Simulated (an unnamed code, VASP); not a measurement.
# ZnSe in two plane-wave programs

One calculation is typed for both programs; each brings its own data sets. How far apart do they land? The cell is taken from a series of runs on this material, whose earlier steps may have relaxed, scaled, displaced or heated it; both programs get it as it stands.

Program: the unnamed code. Level of theory: plane waves, with VASP 6.6.1 beside it; LDA. Results are calculated unless marked as measured.

## Step 1: Set-up

Symmetry: F-43m, No. 216, cubic system. Conventional cell: a = 5.567 Å, b = 5.567 Å, c = 5.567 Å, α = 90.00°, β = 90.00°, γ = 90.00°. Nearest to Zn lie 4 Se at 2.41 Å. Nearest to Se lie 4 Zn at 2.41 Å. Farther neighbours and most contacts between anions are not listed.

## Step 2: VASP: zone-centre phonons, LDA

Second derivatives magnify differences that forces hide, and they need a tight electronic threshold.

Lines of VASP's logs that name or quote its potential files are left out.

INCAR reads:

```
SYSTEM = ZnSe
PREC = Accurate
ENCUT = 500
EDIFF = 1E-08
NELM = 120
ISMEAR = 0
SIGMA = 0.01
LREAL = .FALSE.
ALGO = Normal
GGA = CA
NBANDS = 44
LORBIT = 11
LWAVE = .FALSE.
LCHARG = .FALSE.
ISIF = 2
IBRION = 8
LEPSILON = .TRUE.
LASPH = .TRUE.
GGA_COMPAT = .FALSE.
EFERMI = MIDGAP
KPAR = 2
```

POSCAR reads:

```
ZnSe
1.0
    5.5672895205      0.0000000000      0.0000000000
    0.0000000000      5.5672895205      0.0000000000
    0.0000000000      0.0000000000      5.5672895205
Zn Se
4 4
Direct
    0.0000000000      0.0000000000      0.0000000000
    0.5000000000      0.5000000000      0.0000000000
    0.5000000000      0.0000000000      0.5000000000
    0.0000000000      0.5000000000      0.5000000000
    0.2500000000      0.2500000000      0.2500000000
    0.7500000000      0.7500000000      0.2500000000
    0.7500000000      0.2500000000      0.7500000000
    0.2500000000      0.7500000000      0.7500000000
```

KPOINTS reads:

```
Automatic mesh
0
Gamma
6 6 6
0 0 0
```

The projector-augmented-wave data sets are Zn and Se (LDA family, release 64).

Started as:

```
$ mpirun -np 2 vasp_std
```

Numbers of over 12 decimals in the logs are rounded to 6 here.

The program printed:

```text
[banner, memory and clock lines left out]
running    2 mpi-ranks, on    1 nodes
 distrk:  each k-point on    1 cores,    2 groups
 distr:  one band on    1 cores,    1 groups

 POSCAR found type information on POSCAR ZnSe
 POSCAR found :  2 types and       8 ions
 LDA part: xc-table for (Slater(with rela. corr.)+CA(PZ))
 , standard interpolation
 POSCAR, INCAR and KPOINTS ok, starting setup
 FFT: planning ... GRIDC
 FFT: planning ... GRID_SOFT
 FFT: planning ... GRID
 WAVECAR not read
 entering main loop
       N       E                     dE             d eps       ncg     rms          rms(c)
DAV:   1     0.556622395278E+03    0.55662E+03   -0.32448E+04  1760   0.186E+03
DAV:   2     0.403900835306E+02   -0.51623E+03   -0.50196E+03  1768   0.423E+02
DAV:   3    -0.278223337472E+02   -0.68212E+02   -0.67426E+02  1956   0.147E+02
DAV:   4    -0.307081575430E+02   -0.28858E+01   -0.28759E+01  2064   0.292E+01
DAV:   5    -0.307376826145E+02   -0.29525E-01   -0.29508E-01  2004   0.295E+00    0.106E+01
DAV:   6    -0.295505698777E+02    0.11871E+01   -0.30518E+00  2424   0.371E+01    0.797E+00
DAV:   7    -0.295122967721E+02    0.38273E-01   -0.21367E+00  1876   0.647E+00    0.292E+00
DAV:   8    -0.294938288732E+02    0.18468E-01   -0.68734E-02  2132   0.278E+00    0.942E-01
DAV:   9    -0.294907649259E+02    0.30639E-02   -0.17722E-02  2200   0.172E+00    0.153E-01
DAV:  10    -0.294907622110E+02    0.27149E-05   -0.99556E-04  2104   0.380E-01    0.837E-02
DAV:  11    -0.294907999338E+02   -0.37723E-04   -0.20683E-04  2180   0.964E-02    0.137E-02
DAV:  12    -0.294907973756E+02    0.25583E-05   -0.42713E-05  2152   0.101E-01    0.576E-03
DAV:  13    -0.294907975099E+02   -0.13436E-06   -0.48247E-06  2056   0.267E-02    0.267E-03
DAV:  14    -0.294907975482E+02   -0.38297E-07   -0.47870E-07  1948   0.400E-03    0.473E-04
DAV:  15    -0.294907975502E+02   -0.20082E-08   -0.53668E-08  1712   0.209E-03
   1 F= -.29490798E+02 E0= -.29490798E+02  d E =0.000000E+00
 Linear response reoptimize wavefunctions to high precision
DAV:   1    -0.294907975496E+02    0.60209E-09   -0.82318E-09  1232   0.650E-04
DAV:   2    -0.294907975501E+02   -0.47294E-09   -0.25089E-09   952   0.295E-04
DAV:   3    -0.294907975500E+02    0.77307E-10   -0.30879E-10   952   0.797E-05
 Linear response G [H, r] |phi>, progress :
  Direction:   1
       N       E                     dE             d eps       ncg     rms
RMM:   1    -0.189827218400E+03   -0.18983E+03    0.81793E+02  3309   0.970E+01
RMM:   2    -0.203945777210E+03   -0.14119E+02   -0.54581E+01  2811   0.324E+01
RMM:   3    -0.204978745723E+03   -0.10330E+01   -0.27928E+00  2925   0.644E+00
RMM:   4    -0.205011293461E+03   -0.32548E-01   -0.28180E-01  3021   0.143E+00
RMM:   5    -0.205014513363E+03   -0.32199E-02   -0.51620E-02  3137   0.441E-01
RMM:   6    -0.205015260878E+03   -0.74752E-03   -0.10335E-02  3226   0.160E-01
RMM:   7    -0.205015471213E+03   -0.21033E-03   -0.23666E-03  3289   0.689E-02
RMM:   8    -0.205015485765E+03   -0.14553E-04   -0.55969E-05  3089   0.325E-02
RMM:   9    -0.205015510114E+03   -0.24348E-04    0.77580E-05  2696   0.212E-02
RMM:  10    -0.205015513587E+03   -0.34733E-05    0.19861E-04  2615   0.170E-02
RMM:  11    -0.205015521716E+03   -0.81290E-05    0.93645E-05  2529   0.153E-02
RMM:  12    -0.205015519325E+03    0.23912E-05    0.18905E-04  2414   0.147E-02
RMM:  13    -0.205015531033E+03   -0.11708E-04    0.17105E-05  2389   0.143E-02
RMM:  14    -0.205015531751E+03   -0.71836E-06    0.31098E-04  2362   0.144E-02
 Linear response G [H, r] |phi>, progress :
  Direction:   2
       N       E                     dE             d eps       ncg     rms
RMM:   1    -0.200965955650E+03   -0.20097E+03    0.76363E+02  3306   0.964E+01
RMM:   2    -0.215941534044E+03   -0.14976E+02   -0.51498E+01  2757   0.326E+01
RMM:   3    -0.216859540830E+03   -0.91801E+00   -0.29421E+00  2945   0.700E+00
RMM:   4    -0.216905447307E+03   -0.45906E-01   -0.25477E-01  3015   0.154E+00
RMM:   5    -0.216908806103E+03   -0.33588E-02   -0.44550E-02  3097   0.470E-01
RMM:   6    -0.216909685418E+03   -0.87931E-03   -0.97432E-03  3164   0.161E-01
RMM:   7    -0.216909752014E+03   -0.66596E-04   -0.31698E-03  3233   0.685E-02
RMM:   8    -0.216909784715E+03   -0.32702E-04   -0.11142E-03  3053   0.317E-02
RMM:   9    -0.216909745419E+03    0.39297E-04    0.35524E-04  2580   0.181E-02
RMM:  10    -0.216909705392E+03    0.40026E-04    0.56232E-04  2545   0.136E-02
RMM:  11    -0.216909698226E+03    0.71668E-05    0.97574E-04  2428   0.120E-02
RMM:  12    -0.216909695790E+03    0.24353E-05    0.78067E-04  2305   0.113E-02
RMM:  13    -0.216909706821E+03   -0.11031E-04    0.93085E-04  2298   0.111E-02
RMM:  14    -0.216909694178E+03    0.12643E-04    0.84892E-04  2227   0.109E-02
RMM:  15    -0.216909702182E+03   -0.80038E-05    0.10943E-03  2225   0.109E-02
 Linear response G [H, r] |phi>, progress :
  Direction:   3
[...]
RMM:  12    -0.393239897511E+01   -0.21260E-09   -0.60015E-07  1777   0.496E-04
RMM:  13    -0.393239896640E+01    0.87140E-08   -0.61622E-08  1733   0.460E-04
 change of polarisation eV/A/(eV/A) component  2 :    -1.668     7.865    -1.169
 dielectric tensor                  component  2 :    -1.749     9.248    -1.226
 Linear response to external field (no local field effect), progress :
  Direction:   3
[...]
dielectric tensor                  component  1 :     7.629    -1.340    -0.340
 Linear response to external field, progress :
  Direction:   2
       N       E                     dE             d eps       ncg     rms          rms(c)
RMM:   1    -0.312213813825E+01   -0.31221E+01   -0.12787E+01  6462   0.495E+00
RMM:   2    -0.339946774269E+01   -0.27733E+00   -0.97504E-02  7603   0.998E-01    0.277E+00
RMM:   3    -0.324463277291E+01    0.15483E+00   -0.17490E-01  7142   0.135E+00    0.148E+00
RMM:   4    -0.329334053666E+01   -0.48708E-01   -0.20245E-01  7431   0.144E+00    0.281E-01
RMM:   5    -0.332181085571E+01   -0.28470E-01   -0.10831E-02  7690   0.349E-01    0.388E-02
RMM:   6    -0.332220707235E+01   -0.39622E-03   -0.81602E-04  6960   0.865E-02    0.234E-02
RMM:   7    -0.332314904623E+01   -0.94197E-03   -0.10615E-04  7756   0.270E-02    0.930E-03
RMM:   8    -0.332333057523E+01   -0.18153E-03   -0.24541E-05  7511   0.993E-03    0.147E-03
RMM:   9    -0.332326109177E+01    0.69483E-04   -0.51741E-06  7911   0.348E-03    0.106E-03
RMM:  10    -0.332325309550E+01    0.79963E-05    0.31848E-07  7669   0.147E-03    0.386E-04
RMM:  11    -0.332325296178E+01    0.13372E-06    0.10430E-06  6977   0.685E-04    0.949E-05
RMM:  12    -0.332325142759E+01    0.15342E-05    0.16005E-06  4932   0.469E-04    0.418E-05
RMM:  13    -0.332325168962E+01   -0.26202E-06    0.17585E-06  4433   0.394E-04    0.182E-05
RMM:  14    -0.332325180397E+01   -0.11435E-06   -0.45451E-07  3908   0.368E-04    0.781E-06
 change of polarisation eV/A/(eV/A) component  2 :    -0.505     6.322    -0.978
 dielectric tensor                  component  2 :    -0.529     7.629    -1.026
 Linear response to external field, progress :
  Direction:   3
       N       E                     dE             d eps       ncg     rms          rms(c)
RMM:   1    -0.311973768762E+01   -0.31197E+01   -0.12763E+01  6461   0.495E+00
RMM:   2    -0.339943316029E+01   -0.27970E+00   -0.98129E-02  7606   0.999E-01    0.277E+00
RMM:   3    -0.324451223652E+01    0.15492E+00   -0.17464E-01  7142   0.136E+00    0.148E+00
RMM:   4    -0.329336898092E+01   -0.48857E-01   -0.20300E-01  7427   0.144E+00    0.281E-01
RMM:   5    -0.332190111609E+01   -0.28532E-01   -0.10994E-02  7688   0.350E-01    0.389E-02
RMM:   6    -0.332226925844E+01   -0.36814E-03   -0.87494E-04  6957   0.873E-02    0.235E-02
RMM:   7    -0.332318800251E+01   -0.91874E-03   -0.11671E-04  7753   0.273E-02    0.947E-03
RMM:   8    -0.332337895642E+01   -0.19095E-03   -0.28298E-05  7520   0.995E-03    0.152E-03
RMM:   9    -0.332330701653E+01    0.71940E-04   -0.52343E-06  7901   0.349E-03    0.107E-03
RMM:  10    -0.332329807967E+01    0.89369E-05    0.37490E-06  7659   0.150E-03    0.373E-04
RMM:  11    -0.332329799798E+01    0.81698E-07    0.16773E-06  6982   0.711E-04    0.954E-05
RMM:  12    -0.332329638126E+01    0.16167E-05    0.24719E-06  4950   0.469E-04    0.426E-05
RMM:  13    -0.332329661288E+01   -0.23161E-06    0.12811E-06  4469   0.395E-04    0.182E-05
RMM:  14    -0.332329673140E+01   -0.11853E-06   -0.19311E-07  3809   0.367E-04    0.818E-06
 change of polarisation eV/A/(eV/A) component  3 :    -0.022    -1.416     6.322
 dielectric tensor                  component  3 :    -0.023    -1.485     7.629
 Linear response DOF=           2
 Linear response progress:
  Degree of freedom:   1/  2
       N       E                     dE             d eps       ncg     rms          rms(c)
RMM:   1    -0.216358576653E+00   -0.21636E+00   -0.81418E-03  7089   0.140E+00
RMM:   2    -0.213874319608E+00    0.24843E-02   -0.36106E-03  7109   0.302E-01    0.101E-01
RMM:   3    -0.213636871603E+00    0.23745E-03   -0.15407E-04  7604   0.492E-02    0.606E-02
RMM:   4    -0.213400482172E+00    0.23639E-03   -0.76782E-05  7716   0.302E-02    0.992E-03
RMM:   5    -0.213385887649E+00    0.14595E-04   -0.82531E-06  7946   0.705E-03    0.189E-03
RMM:   6    -0.213387102886E+00   -0.12152E-05   -0.12048E-06  7968   0.196E-03    0.860E-04
RMM:   7    -0.213390091369E+00   -0.29885E-05    0.54468E-07  7906   0.911E-04    0.180E-04
RMM:   8    -0.213389867660E+00    0.22371E-06    0.23607E-07  7886   0.335E-04    0.744E-05
RMM:   9    -0.213389853043E+00    0.14617E-07   -0.41500E-09  7938   0.184E-04    0.157E-05
RMM:  10    -0.213389788394E+00    0.64649E-07    0.57812E-08  8115   0.125E-04    0.765E-06
RMM:  11    -0.213389820631E+00   -0.32237E-07   -0.18542E-10  8069   0.100E-04    0.172E-06
RMM:  12    -0.213389829881E+00   -0.92503E-08   -0.89674E-08  7154   0.904E-05    0.106E-06
 first order change of Fermi-energy   0.10474E+00
 force on displaced ion       1 direction 1 :  -7.224  -0.000  -0.000
 Born effective charge ion    1 direction 1 :   1.969   0.000   0.000
 Linear response progress:
  Degree of freedom:   2/  2
       N       E                     dE             d eps       ncg     rms          rms(c)
RMM:   1    -0.938894063244E-01   -0.93889E-01    0.10474E-01 11514   0.121E+00
RMM:   2    -0.908942632009E-01    0.29951E-02   -0.59424E-03  6497   0.467E-01    0.131E-01
RMM:   3    -0.909248028841E-01   -0.30540E-04   -0.76669E-04  7757   0.121E-01    0.708E-02
RMM:   4    -0.910522478274E-01   -0.12744E-03   -0.13277E-04  7246   0.403E-02    0.139E-02
RMM:   5    -0.910479205415E-01    0.43273E-05   -0.22737E-05  7353   0.129E-02    0.425E-03
RMM:   6    -0.910391785284E-01    0.87420E-05   -0.34526E-06  7647   0.364E-03    0.179E-03
RMM:   7    -0.910394453074E-01   -0.26678E-06   -0.18352E-06  7851   0.114E-03    0.471E-04
RMM:   8    -0.910402622503E-01   -0.81694E-06   -0.10730E-08  7006   0.527E-04    0.678E-05
RMM:   9    -0.910402858691E-01   -0.23619E-07    0.42046E-07  7976   0.214E-04    0.360E-05
RMM:  10    -0.910403063273E-01   -0.20458E-07    0.62315E-07  8086   0.132E-04    0.677E-06
RMM:  11    -0.910403231862E-01   -0.16859E-07    0.59089E-07  7509   0.103E-04    0.341E-06
RMM:  12    -0.910403357391E-01   -0.12553E-07    0.55270E-07  7179   0.927E-05    0.185E-06
RMM:  13    -0.910403365469E-01   -0.80774E-09    0.58938E-07  6219   0.893E-05    0.304E-07
RMM:  14    -0.910403383129E-01   -0.17660E-08    0.56390E-07  5315   0.881E-05    0.103E-07
RMM:  15    -0.910403390680E-01   -0.75510E-09    0.57964E-07  4857   0.876E-05    0.472E-08
 first order change of Fermi-energy  -0.10474E+00
 force on displaced ion       5 direction 1 :  -9.200  -0.000   0.000
 Born effective charge ion    5 direction 1 :  -1.978   0.000   0.000
 Born effective charges drift removed
 Linear response finished
```

(Part 1 of 3 ends here.)

[Lines on the potential files, build, host, timing and source positions are cut from VASP's logs without a mark.]

[Logs are printed without paths, hosts, clocks, repeated set-up lines and the standing remarks that a program may print on its own settings, such as how far it seeks lower states.]

[Hosts, paths, dates, database ids (printed as entryN), source tags and the programs' standing remarks are cut or masked in the printed files.]

[VASP runs that did not converge can be left out without a line of their own.]
